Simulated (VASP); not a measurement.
# CuRhO$_{2}$ (space group R-3m): computed properties

Method: r2SCAN meta-GGA, VASP's PBE PAW potentials (set 64) (plane waves; VASP 6.6.1).

```json
{
 "space_group": "R-3m (166)",
 "cell": "a = 3.086 Å, b = 3.086 Å, c = 17.086 Å, α = 90.00°, β = 90.00°, γ = 120.00°",
 "volume_per_atom": "11.75 Å^3/atom",
 "band gap (over mesh and band path)": "1.00 eV",
 "smallest direct gap (over mesh and band path)": "1.48 eV",
 "density": "7.01 g/cm³"
}
```

```cif
data_Cu3O6Rh3
_chemical_formula_sum 'Cu3 Rh3 O6'
_space_group_name_H-M_alt 'R-3m :H'
_space_group_IT_number 166
_space_group_name_Hall '-R 3 2"'
_cell_length_a 3.08649
_cell_length_b 3.08649
_cell_length_c 17.08632
_cell_angle_alpha 90.000
_cell_angle_beta 90.000
_cell_angle_gamma 120.000
loop_
_atom_site_label
_atom_site_type_symbol
_atom_site_symmetry_multiplicity
_atom_site_Wyckoff_symbol
_atom_site_fract_x
_atom_site_fract_y
_atom_site_fract_z
_atom_site_occupancy
Cu1 Cu 3 a 0.00000 0.00000 0.00000 1
Rh1 Rh 3 b 0.00000 0.00000 0.50000 1
O1 O 6 c 0.00000 0.00000 0.10735 1
```
(The calculation used a cell of 4 atoms; values per cell refer to that cell.)

The structure comes from a computed database's CuRhO2 entry (R-3m); how it stands against other phases isn't given here. It was relaxed first. Symmetry was kept, so distortions that lower it aren't found.
